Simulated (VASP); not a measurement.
Computed with r2SCAN meta-GGA, VASP's PBE PAW potentials (set 64) (plane waves; VASP 6.6.1).

VASP input:

File KPOINTS_OPT:
```
k-points along high-symmetry lines
6
Line-mode
Reciprocal
  0.000000   0.000000   0.000000 ! GAMMA
  0.500000   0.000000   0.000000 ! M

  0.500000   0.000000   0.000000 ! M
  0.333333   0.333333   0.000000 ! K

  0.333333   0.333333   0.000000 ! K
  0.000000   0.000000   0.000000 ! GAMMA

  0.000000   0.000000   0.000000 ! GAMMA
  0.000000   0.000000   0.500000 ! A

  0.000000   0.000000   0.500000 ! A
  0.500000   0.000000   0.500000 ! L

  0.500000   0.000000   0.500000 ! L
  0.333333   0.333333   0.500000 ! H

  0.333333   0.333333   0.500000 ! H
  0.000000   0.000000   0.500000 ! A

  0.500000   0.000000   0.500000 ! L
  0.500000   0.000000   0.000000 ! M

  0.333333   0.333333   0.500000 ! H
  0.333333   0.333333   0.000000 ! K
```

### POSCAR
```
HgO
1
    3.6155332743     0.0000000000     0.0000000000
   -1.8077666371     3.1311434892     0.0000000000
    0.0000000000     0.0000000000     8.8306835515
Hg O
3 3
Direct
  0.2403699936   0.2403699936   0.5000000000
  0.7596300064   0.0000000000   0.8333330000
  0.0000000000   0.7596300064   0.1666670000
  0.5403187070   0.5403187070   0.0000000000
  0.4596812930   0.0000000000   0.3333330000
  1.0000000000   0.4596812930   0.6666670000
```

**INCAR**
```
SYSTEM = HgO
PREC = Accurate
ENCUT = 520
EDIFF = 1E-7
NELM = 100
ALGO = Normal
LREAL = .FALSE.
LASPH = .TRUE.
ISMEAR = -5
METAGGA = R2SCAN
LMIXTAU = .TRUE.
LMAXMIX = 6
LWAVE = .FALSE.
LCHARG = .FALSE.
LORBIT = 11
NEDOS = 601
ISIF = 2
LEFG = .TRUE.
```

**KPOINTS**
```
K-points
0
Gamma
 8 8 3
0 0 0
```

POTCAR, in this order: Hg O (PBE.64 set). Program: vasp_std.

Output of the run:

**OUTCAR**
```
 ion  position               nearest neighbor table
   1  0.240  0.240  0.500-   5 2.06   6 2.06   5 2.86   6 2.86   6 2.90   5 2.90   3 3.31   2 3.31
                             2 3.82   3 3.82   3 3.82   2 3.82
   2  0.760  0.000  0.833-   6 2.06   4 2.06   6 2.86   4 2.86   6 2.90   4 2.90   1 3.31   3 3.31
                             1 3.82   1 3.82   3 3.82   3 3.82
   3  0.000  0.760  0.167-   5 2.06   4 2.06   5 2.86   4 2.86   5 2.90   4 2.90   1 3.31   2 3.31
                             1 3.82   1 3.82   2 3.82   2 3.82
   4  0.540  0.540  0.000-   2 2.06   3 2.06   2 2.86   3 2.86   3 2.90   2 2.90
   5  0.460  0.000  0.333-   3 2.06   1 2.06   3 2.86   1 2.86   3 2.90   1 2.90
   6  0.000  0.460  0.667-   2 2.06   1 2.06   2 2.86   1 2.86   2 2.90   1 2.90
  LATTYP: Found a hexagonal cell.
 ALAT       =     3.6155332743
 C/A-ratio  =     2.4424290641
 Subroutine PRICEL returns:
 Original cell was already a primitive cell.
 Subroutine GETGRP returns: Found  6 space group operations
The static configuration has the point symmetry C_2 .
 The point group associated with its full space group is D_3 .
The dynamic configuration has the point symmetry C_2 .
 Subroutine INISYM returns: Found  6 space group operations
 Subroutine IBZKPT returns following result:
 Found     25 irreducible k-points:

 Following reciprocal coordinates:
            Coordinates               Weight
...
```

**OSZICAR**
```
       N       E                     dE             d eps       ncg     rms          rms(c)
DAV:   1     0.318603706728E+03    0.31860E+03   -0.29285E+04  1600   0.169E+03
DAV:   2    -0.156837991766E+03   -0.47544E+03   -0.46292E+03  1720   0.431E+02
DAV:   3    -0.191445131564E+03   -0.34607E+02   -0.34280E+02  1944   0.117E+02
DAV:   4    -0.191914411566E+03   -0.46928E+00   -0.46845E+00  1648   0.146E+01
DAV:   5    -0.191918375102E+03   -0.39635E-02   -0.39626E-02  1904   0.122E+00    0.230E+01
DAV:   6    -0.176022295321E+03    0.15896E+02   -0.24872E+01  2296   0.615E+01    0.193E+01
DAV:   7    -0.170070229198E+03    0.59521E+01   -0.36771E+00  1600   0.138E+01    0.132E+01
DAV:   8    -0.173485973569E+03   -0.34157E+01   -0.44090E+00  1888   0.171E+01    0.474E+00
DAV:   9    -0.167159767983E+03    0.63262E+01   -0.17165E+00  1752   0.144E+01    0.209E+00
DAV:  10    -0.167562084634E+03   -0.40232E+00   -0.23590E-01  1888   0.358E+00    0.180E+00
DAV:  11    -0.167347816027E+03    0.21427E+00   -0.20362E-02  1848   0.132E+00    0.120E+00
DAV:  12    -0.168068487604E+03   -0.72067E+00   -0.24168E-01  1600   0.309E+00    0.808E-01
DAV:  13    -0.168051931863E+03    0.16556E-01   -0.61863E-03  1864   0.511E-01    0.576E-01
DAV:  14    -0.168101982488E+03   -0.50051E-01   -0.51381E-03  1648   0.492E-01    0.349E-01
DAV:  15    -0.168149301846E+03   -0.47319E-01   -0.11592E-02  1600   0.916E-01    0.188E-01
DAV:  16    -0.168160310901E+03   -0.11009E-01   -0.47366E-03  1656   0.475E-01    0.153E-01
DAV:  17    -0.168156700273E+03    0.36106E-02   -0.94822E-04  1600   0.231E-01    0.848E-02
DAV:  18    -0.168161204275E+03   -0.45040E-02   -0.14781E-03  1600   0.285E-01    0.700E-02
DAV:  19    -0.168161344624E+03   -0.14035E-03   -0.72984E-05  1952   0.691E-02    0.514E-02
DAV:  20    -0.168161287739E+03    0.56885E-04   -0.92949E-06  1600   0.266E-02    0.231E-02
DAV:  21    -0.168161331859E+03   -0.44120E-04   -0.49205E-06  1616   0.155E-02    0.252E-02
DAV:  22    -0.168161346026E+03   -0.14167E-04   -0.67238E-06  1656   0.182E-02    0.104E-02
DAV:  23    -0.168161362640E+03   -0.16614E-04   -0.15243E-06  1768   0.103E-02    0.672E-03
DAV:  24    -0.168161359360E+03    0.32793E-05   -0.10369E-07  1096   0.299E-03    0.499E-03
DAV:  25    -0.168161362221E+03   -0.28605E-05   -0.31532E-08   816   0.178E-03    0.405E-03
DAV:  26    -0.168161361196E+03    0.10250E-05   -0.25543E-08   800   0.116E-03    0.260E-03
DAV:  27    -0.168161362291E+03   -0.10948E-05   -0.24209E-08   800   0.114E-03    0.112E-03
DAV:  28    -0.168161362459E+03   -0.16801E-06   -0.51905E-09   800   0.482E-04    0.505E-04
DAV:  29    -0.168161362371E+03    0.87706E-07   -0.28618E-09   800   0.331E-04
   1 F= -.16816136E+03 E0= -.16816136E+03  d E =0.000000E+00
       N       E                     dE             ncg
       N       E                     dE             ncg
       N       E                     dE             ncg
```

OUTCAR:
```
------------------------ aborting loop because EDIFF is reached ----------------------------------------
  FORCE on cell =-STRESS in cart. coord.  units (eV):
  Direction    XX          YY          ZZ          XY          YZ          ZX
  --------------------------------------------------------------------------------------
  Total        0.0521669      0.0521669     -0.0485987      0.0000000      0.0000000      0.0000000
  in kB        0.8360574      0.8360573     -0.7788713      0.0000000      0.0000000      0.0000000
  external PRESSURE =       0.2977478 kB  Pullay stress =       0.0000000 kB
  volume of cell :       99.97
      direct lattice vectors                 reciprocal lattice vectors
     3.615533274  0.000000000  0.000000000     0.276584372  0.159686071  0.000000000
    -1.807766637  3.131143489  0.000000000     0.000000000  0.319372141  0.000000000
     0.000000000  0.000000000  8.830683551     0.000000000  0.000000000  0.113241517
 POSITION                                       TOTAL-FORCE (eV/Angst)
 -----------------------------------------------------------------------------------
      0.43453      0.75263      4.41534         0.003604      0.006242      0.000000
      2.74647      0.00000      7.35890        -0.007208     -0.000000     -0.000000
     -1.37323      2.37851      1.47178         0.003604     -0.006242      0.000000
      0.97677      1.69182      0.00000         0.003360      0.005819      0.000000
      1.66199      0.00000      2.94356        -0.006719     -0.000000      0.000000
     -0.83100      1.43933      5.88713         0.003360     -0.005819      0.000000
 -----------------------------------------------------------------------------------
    total drift:                               -0.005226      0.004354      0.000031
  FREE ENERGIE OF THE ION-ELECTRON SYSTEM (eV)
  ---------------------------------------------------
  free  energy   TOTEN  =      -168.1613623710 eV

  energy  without entropy=     -168.1613623710  energy(sigma->0) =     -168.16136237

 total charge

# of ion       s       p       d       tot
------------------------------------------
    1        0.719   0.320   9.383  10.422
    2        0.719   0.320   9.383  10.422
    3        0.719   0.320   9.383  10.422
    4        1.584   3.335   0.000   4.919
    5        1.584   3.335   0.000   4.919
    6        1.584   3.335   0.000   4.919
--------------------------------------------------
tot          6.910  10.965  28.148  46.023
```
(Selected blocks of OUTCAR.)

The structure comes from a computed database's HgO entry (P3_121); how it stands against other phases isn't given here. It was relaxed first.
